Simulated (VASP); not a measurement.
These are PBE GGA with D3 dispersion (zero damping), VASP's PBE PAW potentials (set 64) (plane waves; VASP) values and carry that method's errors.

VASP ran on this input.

KPOINTS:
```
Automatic mesh
0
gamma
8 8 8
```

**POSCAR**
```
Be2C
1
    0.0000000000     2.1485804366     2.1485804366
    2.1485804366    -0.0000000000     2.1485804366
    2.1485804366     2.1485804366     0.0000000000
Be C
2 1
Direct
  0.2500000000   0.2500000000   0.2500000000
  0.7500000000   0.7500000000   0.7500000000
  0.0000000000   0.0000000000   0.0000000000
```

INCAR:
```
! general
SYSTEM  =  Be2C
PREC    =  Accurate
ENCUT   =  520
LREAL   =  .FALSE.
LASPH   =  .TRUE.

! electronic loop
EDIFF   =  1E-6
NELM    =  100
ALGO    =  Normal

! smearing
ISMEAR  =  0
SIGMA   =  0.05

! functional
GGA     =  PE
IVDW    =  11

! ions
IBRION  =  2
NSW     =  60
ISIF    =  3
EDIFFG  =  -0.02

! output
LWAVE   =  .FALSE.
LCHARG  =  .FALSE.
```

POTCAR, in this order: Be C (PBE.64 set). Program: vasp_std.

The resulting files:

OSZICAR:
```
       N       E                     dE             d eps       ncg     rms          rms(c)
DAV:   1     0.510143954606E+01    0.51014E+01   -0.42399E+03   464   0.938E+02
DAV:   2    -0.182333826602E+02   -0.23335E+02   -0.21738E+02   736   0.126E+02
DAV:   3    -0.185788231140E+02   -0.34544E+00   -0.34544E+00   584   0.167E+01
DAV:   4    -0.185799074669E+02   -0.10844E-02   -0.10844E-02   720   0.960E-01
DAV:   5    -0.185799078251E+02   -0.35822E-06   -0.35822E-06   568   0.148E-02    0.542E+00
DAV:   6    -0.175183017319E+02    0.10616E+01   -0.41256E+00   512   0.115E+01    0.220E+00
DAV:   7    -0.174574284711E+02    0.60873E-01   -0.16351E-01   640   0.324E+00    0.128E+00
DAV:   8    -0.174478848240E+02    0.95436E-02   -0.10280E-02   464   0.152E+00    0.143E-01
DAV:   9    -0.174479255079E+02   -0.40684E-04   -0.58180E-05   760   0.740E-02    0.113E-01
DAV:  10    -0.174479695490E+02   -0.44041E-04   -0.12644E-04   520   0.101E-01    0.119E-02
DAV:  11    -0.174479657141E+02    0.38349E-05   -0.34183E-05   544   0.334E-02    0.257E-03
DAV:  12    -0.174479656094E+02    0.10470E-06   -0.98025E-07   360   0.924E-03
   1 F= -.18054224E+02 E0= -.18054224E+02  d E =-.180542E+02
```

OUTCAR:
```
------------------------ aborting loop because EDIFF is reached ----------------------------------------
 Edisp (eV)   -0.60626
  FORCE on cell =-STRESS in cart. coord.  units (eV):
  Direction    XX          YY          ZZ          XY          YZ          ZX
  --------------------------------------------------------------------------------------
  Total       0.01341     0.01341     0.01341    -0.00000    -0.00000     0.00000
  in kB       1.08313     1.08313     1.08313    -0.00000    -0.00000     0.00000
  external pressure =        1.08 kB  Pullay stress =        0.00 kB
  volume of cell :       19.84
      direct lattice vectors                 reciprocal lattice vectors
     0.000000000  2.148580437  2.148580437    -0.232711790  0.232711790  0.232711790
     2.148580437  0.000000000  2.148580437     0.232711790 -0.232711790  0.232711790
     2.148580437  2.148580437  0.000000000     0.232711790  0.232711790 -0.232711790
  FREE ENERGIE OF THE ION-ELECTRON SYSTEM (eV)
  ---------------------------------------------------
  free  energy   TOTEN  =       -18.0542236936 eV

  energy  without entropy=      -18.0542236936  energy(sigma->0) =      -18.05422369

 reached required accuracy - stopping structural energy minimisation
```
(Selected blocks of OUTCAR.)

**OUTCAR**
```
 val. band max:        7.9478793685   @ k =   0.0000   0.0000   0.0000

 cond. band min:       9.1145244779   @ k =   0.5000   0.5000   0.0000


 Fermi energy:         8.1501872654

 k-point     1 :       0.0000    0.0000    0.0000
  band No.  band energies     occupation
      1      -7.2561      2.00000
      2       7.9479      2.00000
      3       7.9479      2.00000
      4       7.9479      2.00000
      5      12.1171      0.00000
      6      12.1171      0.00000
      7      12.1171      0.00000
      8      14.9467      0.00000

 k-point     2 :       0.1250    0.0000    0.0000
  band No.  band energies     occupation
      1      -7.0039      2.00000
      2       6.0406      2.00000
      3       7.4944      2.00000
      4       7.4944      2.00000
      5      12.7732      0.00000
      6      12.7732      0.00000
      7      13.2659      0.00000
      8      15.5086      0.00000

 k-point     3 :       0.2500    0.0000    0.0000
  band No.  band energies     occupation
      1      -6.2641      2.00000
      2       3.0475      2.00000
      3       6.7579      2.00000
      4       6.7579      2.00000
      5      13.4934      0.00000
      6      13.4934      0.00000
      7      14.2972      0.00000
      8      16.7287      0.00000

 k-point     4 :       0.3750    0.0000    0.0000
  band No.  band energies     occupation
      1      -5.1433      2.00000
      2       0.4128      2.00000
      3       6.2528      2.00000
      4       6.2528      2.00000
      5      13.2394      0.00000
      6      13.2394      0.00000
      7      14.9410      0.00000
      8      17.5968      0.00000

 k-point     5 :       0.5000    0.0000    0.0000
  band No.  band energies     occupation
      1      -4.3364      2.00000
      2      -0.9167      2.00000
      3       6.0824      2.00000
      4       6.0824      2.00000
      5      12.9954      0.00000
      6      12.9954      0.00000
      7      15.1958      0.00000
...
```

The compound is Be2C in the antifluorite structure. It was relaxed first. The start is the result of an earlier pass.
